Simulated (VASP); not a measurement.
Data:

```
CELL_PARAMETERS angstrom
      0.00000     3.35064     3.35064
      3.35064     0.00000     3.35064
      3.35064     3.35064     0.00000
ATOMIC_POSITIONS crystal
  K  0.00000 0.00000 0.00000
  Br 0.50000 0.50000 0.50000
```

Calculation: PBE GGA, VASP's PBE PAW potentials (set 64) (plane waves; VASP). Settings: 480 eV cut-off, 6×6×6 Γ-centred mesh, Gaussian smearing of 0.050 eV, potentials K_sv Br.

Each row applies one change to this cell, which was relaxed at other settings and keeps the small stress of the first row; at a fixed cut-off the stress holds a Pulay part, so it need not integrate to ΔE exactly. Stress is in GPa, positive when the cell is compressed; gaps are those on the k-mesh, and 0.00 means metallic.

```
change                                    ΔE (meV/atom)    σxx    σyy    σzz  largest shear component, with its sign (GPa)  gap (eV)
----------------------------------------  -------------  -----  -----  -----  --------------------------------------------  --------
none                                                0.0   0.05   0.05   0.05                                          0.00      4.31
biaxial strain of +1.5 % in the xy plane            1.3  -0.44  -0.44  -0.10                                          0.00      4.24
uniaxial strain of +3.0 % along x                   2.4  -0.70  -0.10  -0.10                                          0.00      4.24
shear strain γ_yz = +4.0 %                          1.0   0.04   0.05   0.05                                         -0.21      4.27
isotropic strain of +1.5 %                          2.4  -0.50  -0.50  -0.50                                          0.00      4.20
uniaxial strain of -1.0 % along y                   0.5   0.10   0.38   0.10                                          0.00      4.34
isotropic strain of -1.0 %                          2.0   0.49   0.49   0.49                                          0.00      4.39
```

Failed runs are left out, and for metals the shear rows, which the mesh's noise covers.

The compound is KBr in the rock salt structure.
